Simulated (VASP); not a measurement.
Calculation: MS2 meta-GGA, VASP's PBE PAW potentials (set 64) (plane waves; VASP 6.6.1).

Input for VASP

File POSCAR:
```
TiSe2
1.0
  1.7370218490  -3.0086101630   0.0000000000
  1.7370218490   3.0086101630   0.0000000000
  0.0000000000   0.0000000000   6.0235941790
Ti Se
1 2
Cartesian
  0.0000000000   0.0000000000   0.0000000000
  1.7370218490   1.0028720601   1.5470080866
  1.7370218490  -1.0028720601   4.4765860924
```

### INCAR
```
SYSTEM=TiSe2
PREC=Accurate; ENCUT=520; LREAL=.FALSE.
LASPH=.TRUE.
EDIFF=1E-6; NELM=100; ALGO=Normal
LMAXMIX=4; LMIXTAU=.TRUE.
ISMEAR=1; SIGMA=0.1
METAGGA=MS2
IBRION=2; NSW=60; ISIF=3
EDIFFG=-0.02
LWAVE=.FALSE.; LCHARG=.FALSE.
```

**KPOINTS**
```
Automatic mesh
0
Gamma
9 9 5
0 0 0
```

POTCAR, in this order: Ti_sv Se (PBE.64 set). Program: vasp_std.

The resulting files:

File OUTCAR:
```
 ion  position               nearest neighbor table
   1  0.000  0.000  0.000-   2 2.53   3 2.53   3 2.53   2 2.53   3 2.53   2 2.53
   2  0.333  0.667  0.257-   1 2.53   1 2.53   1 2.53
   3  0.667  0.333  0.743-   1 2.53   1 2.53   1 2.53
  LATTYP: Found a hexagonal cell.
 ALAT       =     3.4740437557
 C/A-ratio  =     1.7338855243
 Subroutine PRICEL returns:
 Original cell was already a primitive cell.
 Subroutine GETGRP returns: Found 12 space group operations
The static configuration has the point symmetry D_3d.
The dynamic configuration has the point symmetry D_3d.
 Subroutine INISYM returns: Found 12 space group operations
 Subroutine IBZKPT returns following result:
 Found     50 irreducible k-points:

 Following reciprocal coordinates:
            Coordinates               Weight
  0.000000  0.000000  0.000000      1.000000
  0.111111  0.000000  0.000000      6.000000
  0.222222  0.000000  0.000000      6.000000
  0.333333  0.000000  0.000000      6.000000
  0.444444  0.000000  0.000000      6.000000
  0.111111  0.111111  0.000000      6.000000
  0.222222  0.111111  0.000000     12.000000
  0.333333  0.111111  0.000000     12.000000
  0.444444  0.111111  0.000000      6.000000
  0.222222  0.222222  0.000000      6.000000
  0.333333  0.222222  0.000000     12.000000
  0.333333  0.333333  0.000000      2.000000
  0.000000  0.000000  0.200000      2.000000
  0.111111  0.000000  0.200000      6.000000
  0.000000  0.111111  0.200000      6.000000
  0.222222  0.000000  0.200000      6.000000
  0.000000  0.222222  0.200000      6.000000
  0.333333  0.000000  0.200000      6.000000
  0.000000  0.333333  0.200000      6.000000
  0.444444  0.000000  0.200000      6.000000
  0.000000  0.444444  0.200000      6.000000
  0.111111  0.111111  0.200000     12.000000
  0.222222  0.111111  0.200000     12.000000
 -0.111111  0.333333  0.200000     12.000000
  0.333333  0.111111  0.200000     12.000000
 -0.111111  0.444444  0.200000     12.000000
  0.444444  0.111111  0.200000     12.000000
  0.222222  0.222222  0.200000     12.000000
  0.333333  0.222222  0.200000     12.000000
 -0.222222 -0.444444  0.200000     12.000000
  0.333333  0.333333  0.200000      4.000000
  0.000000  0.000000  0.400000      2.000000
  0.111111  0.000000  0.400000      6.000000
  0.000000  0.111111  0.400000      6.000000
  0.222222  0.000000  0.400000      6.000000
  0.000000  0.222222  0.400000      6.000000
  0.333333  0.000000  0.400000      6.000000
  0.000000  0.333333  0.400000      6.000000
  0.444444  0.000000  0.400000      6.000000
  0.000000  0.444444  0.400000      6.000000
   k-points           NKPTS =     50   k-points in BZ     NKDIM =     50   number of bands    NBANDS=     16
   number of dos      NEDOS =    301   number of ions     NIONS =      3
   total plane-waves  NPLWV =  37632
   dimension x,y,z NGX =    28 NGY =   28 NGZ =   48
   dimension x,y,z NGXF=    56 NGYF=   56 NGZF=   96
   ions per type =               1   2
   PREC   = accura    normal or accurate (medium, high low for compatibility)
   ISTART =      0    job   : 0-new  1-cont  2-samecut
   ICHARG =      2    charge: 1-file 2-atom 10-const
   ISPIN  =      1    spin polarized calculation?
   LNONCOLLINEAR =      F non collinear calculations
   LSORBIT =      F    spin-orbit coupling
   INIWAV =      1    electr: 0-lowe 1-rand  2-diag
   ENCUT  =  520.0 eV  38.22 Ry    6.18 a.u.   6.46  6.46 11.20*2*pi/ulx,y,z
   NELM   =    100;   NELMIN=  2; NELMDL= -5     # of ELM steps
   EDIFF  = 0.1E-05   stopping-criterion for ELM
   LREAL  =      F    real-space projection
...
```

### OSZICAR
```
...
   4 F= -.24973163E+02 E0= -.24973342E+02  d E =-.730339E-02
       N       E                     dE             d eps       ncg     rms          rms(c)
DAV:   1    -0.249778433697E+02   -0.46803E-02   -0.57452E-01  1600   0.874E+00    0.685E-01
DAV:   2    -0.249785303560E+02   -0.68699E-03   -0.11014E-01  1680   0.381E+00    0.384E-01
DAV:   3    -0.249760029664E+02    0.25274E-02   -0.20785E-02  1840   0.130E+00    0.239E-01
DAV:   4    -0.249757531317E+02    0.24983E-03   -0.76570E-03  2312   0.652E-01    0.118E-01
DAV:   5    -0.249755184149E+02    0.23472E-03   -0.54425E-03  1888   0.608E-01    0.857E-02
DAV:   6    -0.249754543314E+02    0.64083E-04   -0.23225E-03  1856   0.474E-01    0.270E-02
DAV:   7    -0.249754377190E+02    0.16612E-04   -0.69539E-04  2112   0.291E-01    0.148E-02
DAV:   8    -0.249753800304E+02    0.57689E-04   -0.90931E-05  2064   0.106E-01    0.712E-03
DAV:   9    -0.249753763696E+02    0.36608E-05   -0.21045E-05  2200   0.412E-02    0.344E-03
DAV:  10    -0.249753764058E+02   -0.36202E-07   -0.18350E-05  2304   0.335E-02    0.645E-03
DAV:  11    -0.249753763540E+02    0.51768E-07   -0.90806E-07  1080   0.882E-03
   5 F= -.24975376E+02 E0= -.24975529E+02  d E =-.951688E-02
       N       E                     dE             d eps       ncg     rms          rms(c)
DAV:   1    -0.249893648981E+02   -0.13988E-01   -0.61407E-01  1600   0.910E+00    0.892E-01
DAV:   2    -0.249887220740E+02    0.64282E-03   -0.27362E-01  1840   0.506E+00    0.669E-01
DAV:   3    -0.249795638645E+02    0.91582E-02   -0.76518E-02  2232   0.178E+00    0.289E-01
DAV:   4    -0.249804281288E+02   -0.86426E-03   -0.24334E-02  2408   0.968E-01    0.166E-01
DAV:   5    -0.249787741697E+02    0.16540E-02   -0.14298E-02  1904   0.112E+00    0.709E-02
DAV:   6    -0.249787390919E+02    0.35078E-04   -0.28519E-03  1920   0.597E-01    0.326E-02
DAV:   7    -0.249788314405E+02   -0.92349E-04   -0.14335E-03  2512   0.399E-01    0.323E-02
DAV:   8    -0.249786616809E+02    0.16976E-03   -0.25489E-04  2176   0.165E-01    0.135E-02
DAV:   9    -0.249786457925E+02    0.15888E-04   -0.17946E-04  2376   0.111E-01    0.929E-03
DAV:  10    -0.249786471420E+02   -0.13495E-05   -0.72769E-06  1848   0.214E-02    0.946E-03
DAV:  11    -0.249786459927E+02    0.11493E-05   -0.22445E-06  1376   0.170E-02    0.545E-03
DAV:  12    -0.249786427016E+02    0.32911E-05   -0.14756E-06  1232   0.155E-02    0.173E-03
DAV:  13    -0.249786429622E+02   -0.26064E-06   -0.36710E-07   832   0.840E-03
   6 F= -.24978643E+02 E0= -.24978777E+02  d E =-.326661E-02
       N       E                     dE             d eps       ncg     rms          rms(c)
DAV:   1    -0.250812746143E+02   -0.10263E+00   -0.54952E+00  1600   0.270E+01    0.277E+00
DAV:   2    -0.251027820742E+02   -0.21507E-01   -0.29275E+00  1864   0.160E+01    0.222E+00
DAV:   3    -0.249917414853E+02    0.11104E+00   -0.76749E-01  2240   0.557E+00    0.840E-01
DAV:   4    -0.250006874363E+02   -0.89460E-02   -0.21402E-01  2104   0.325E+00    0.422E-01
DAV:   5    -0.249858800893E+02    0.14807E-01   -0.13773E-01  1776   0.373E+00    0.209E-01
DAV:   6    -0.249849849269E+02    0.89516E-03   -0.24261E-02  1880   0.170E+00    0.953E-02
DAV:   7    -0.249862069195E+02   -0.12220E-02   -0.11735E-02  2504   0.111E+00    0.107E-01
DAV:   8    -0.249847775557E+02    0.14294E-02   -0.19722E-03  2056   0.453E-01    0.533E-02
DAV:   9    -0.249845301823E+02    0.24737E-03   -0.23894E-03  2400   0.393E-01    0.384E-02
DAV:  10    -0.249845472622E+02   -0.17080E-04   -0.10654E-04  1760   0.861E-02    0.374E-02
DAV:  11    -0.249845466333E+02    0.62891E-06   -0.12818E-05  2272   0.344E-02    0.303E-02
DAV:  12    -0.249845260375E+02    0.20596E-04   -0.40261E-05  1616   0.682E-02    0.163E-02
DAV:  13    -0.249845303341E+02   -0.42965E-05   -0.77099E-06  1632   0.334E-02    0.628E-03
DAV:  14    -0.249845322271E+02   -0.18930E-05   -0.20486E-06  1256   0.177E-02    0.381E-03
DAV:  15    -0.249845323524E+02   -0.12532E-06   -0.18254E-06  1272   0.121E-02
   7 F= -.24984532E+02 E0= -.24984630E+02  d E =-.915600E-02
       N       E                     dE             d eps       ncg     rms          rms(c)
DAV:   1    -0.253900770189E+02   -0.40554E+00   -0.21489E+01  1600   0.528E+01    0.579E+00
DAV:   2    -0.255717130598E+02   -0.18164E+00   -0.14266E+01  1952   0.340E+01    0.453E+00
DAV:   3    -0.250098964413E+02    0.56182E+00   -0.29178E+00  2216   0.110E+01    0.155E+00
DAV:   4    -0.250467765532E+02   -0.36880E-01   -0.82466E-01  1760   0.786E+00    0.668E-01
DAV:   5    -0.249938495973E+02    0.52927E-01   -0.56408E-01  1656   0.817E+00    0.431E-01
DAV:   6    -0.249856308052E+02    0.82188E-02   -0.81381E-02  1696   0.290E+00    0.208E-01
DAV:   7    -0.249931295400E+02   -0.74987E-02   -0.33133E-02  2376   0.180E+00    0.231E-01
DAV:   8    -0.249875238697E+02    0.56057E-02   -0.60424E-02  1960   0.223E+00    0.196E-01
DAV:   9    -0.249861239077E+02    0.14000E-02   -0.76588E-03  1744   0.941E-01    0.133E-01
DAV:  10    -0.249861848939E+02   -0.60986E-04   -0.70454E-04  2152   0.205E-01    0.105E-01
DAV:  11    -0.249868848850E+02   -0.69999E-03   -0.15271E-03  2296   0.389E-01    0.129E-01
DAV:  12    -0.249863371572E+02    0.54773E-03   -0.49334E-04  2040   0.210E-01    0.660E-02
DAV:  13    -0.249861675947E+02    0.16956E-03   -0.78531E-04  1968   0.266E-01    0.333E-02
DAV:  14    -0.249861768096E+02   -0.92150E-05   -0.57479E-05  1824   0.726E-02    0.277E-02
DAV:  15    -0.249861778219E+02   -0.10123E-05   -0.54830E-06  2192   0.163E-02    0.253E-02
DAV:  16    -0.249861831626E+02   -0.53407E-05   -0.13323E-05  2264   0.285E-02    0.208E-02
DAV:  17    -0.249861842641E+02   -0.11015E-05   -0.25835E-06  1520   0.144E-02    0.198E-02
DAV:  18    -0.249861815411E+02    0.27230E-05   -0.71206E-07   808   0.107E-02    0.175E-02
DAV:  19    -0.249861796059E+02    0.19353E-05   -0.73782E-07   856   0.819E-03    0.149E-02
DAV:  20    -0.249861791256E+02    0.48026E-06   -0.19817E-07   808   0.501E-03
   8 F= -.24986179E+02 E0= -.24986207E+02  d E =-.108028E-01
       N       E                     dE             d eps       ncg     rms          rms(c)
DAV:   1    -0.249849841113E+02    0.11955E-02   -0.63587E-01  1600   0.750E+00    0.580E-01
DAV:   2    -0.249884034919E+02   -0.34194E-02   -0.43544E-02  1608   0.169E+00    0.293E-01
DAV:   3    -0.249884031501E+02    0.34183E-06   -0.11593E-02  2120   0.915E-01    0.168E-01
DAV:   4    -0.249876432418E+02    0.75991E-03   -0.71487E-03  2072   0.578E-01    0.941E-02
DAV:   5    -0.249875378819E+02    0.10536E-03   -0.13173E-03  1824   0.293E-01    0.236E-02
DAV:   6    -0.249875796303E+02   -0.41748E-04   -0.73421E-04  1784   0.319E-01    0.216E-02
DAV:   7    -0.249875146962E+02    0.64934E-04   -0.12920E-04  1600   0.139E-01    0.101E-02
DAV:   8    -0.249875242017E+02   -0.95055E-05   -0.71078E-06  2136   0.299E-02    0.791E-03
DAV:   9    -0.249875205770E+02    0.36246E-05   -0.96105E-06  1600   0.389E-02    0.402E-03
DAV:  10    -0.249875229147E+02   -0.23377E-05   -0.21821E-06  1504   0.155E-02    0.163E-03
DAV:  11    -0.249875226453E+02    0.26944E-06   -0.31626E-07   808   0.671E-03
   9 F= -.24987523E+02 E0= -.24987532E+02  d E =-.134352E-02
       N       E                     dE             d eps       ncg     rms          rms(c)
DAV:   1    -0.249875220296E+02    0.88514E-06   -0.12078E-02  1600   0.103E+00    0.779E-02
DAV:   2    -0.249875807537E+02   -0.58724E-04   -0.82322E-04  1608   0.235E-01    0.403E-02
DAV:   3    -0.249875741255E+02    0.66282E-05   -0.22667E-04  2048   0.129E-01    0.233E-02
DAV:   4    -0.249875610072E+02    0.13118E-04   -0.14151E-04  2096   0.830E-02    0.126E-02
DAV:   5    -0.249875590660E+02    0.19412E-05   -0.25144E-05  1784   0.408E-02    0.330E-03
DAV:   6    -0.249875580540E+02    0.10120E-05   -0.13748E-05  1816   0.429E-02    0.299E-03
DAV:   7    -0.249875580446E+02    0.93773E-08   -0.21574E-06  1584   0.178E-02
  10 F= -.24987558E+02 E0= -.24987570E+02  d E =-.137892E-02
```

OUTCAR:
```
------------------------ aborting loop because EDIFF is reached ----------------------------------------
  FORCE on cell =-STRESS in cart. coord.  units (eV):
  Direction    XX          YY          ZZ          XY          YZ          ZX
  --------------------------------------------------------------------------------------
  Total       -0.0445128     -0.0445128     -0.0391318      0.0000000      0.0000000      0.0000000
  in kB       -1.0193199     -1.0193199     -0.8960983      0.0000000      0.0000000      0.0000000
  external PRESSURE =      -0.9782460 kB  Pullay stress =       0.0000000 kB
  volume of cell :       69.97
      direct lattice vectors                 reciprocal lattice vectors
     1.768147255 -3.062520952  0.000000000     0.282781877 -0.163264189  0.000000000
     1.768147255  3.062520952 -0.000000000     0.282781877  0.163264189 -0.000000000
     0.000000000  0.000000000  6.460372284     0.000000000  0.000000000  0.154789841
 POSITION                                       TOTAL-FORCE (eV/Angst)
 -----------------------------------------------------------------------------------
      0.00000     -0.00000      0.00000         0.000000      0.000000     -0.000000
      1.76815      1.02084      1.53157        -0.000000     -0.000000      0.006766
      1.76815     -1.02084      4.92880        -0.000000      0.000000     -0.006766
 -----------------------------------------------------------------------------------
    total drift:                               -0.000000      0.000000      0.000000
  FREE ENERGIE OF THE ION-ELECTRON SYSTEM (eV)
  ---------------------------------------------------
  free  energy   TOTEN  =       -24.9875580446 eV

  energy  without entropy=      -24.9875935230  energy(sigma->0) =      -24.98756987

 reached required accuracy - stopping structural energy minimisation
```
(Selected blocks of OUTCAR.)

File CONTCAR:
```
TiSe2
   1.00000000000000
     1.7681472553229529   -3.0625209516626417    0.0000000000000000
     1.7681472553229529    3.0625209516626417   -0.0000000000000000
     0.0000000000000000    0.0000000000000000    6.4603722835424211
  Ti              Se
     1     2
Direct
     0.0000000000000000    0.0000000000000000    0.0000000000000000
     0.3333330000000032    0.6666669999999968    0.2370722154014665
     0.6666669999999968    0.3333330000000032    0.7629277845985335
```

Energy and stress use the plane-wave basis of the starting cell.

The compound is TiSe2 in the 1T layered structure. This run relaxes it. Symmetry was kept, so distortions that lower it aren't found. The start is the result of an earlier pass.
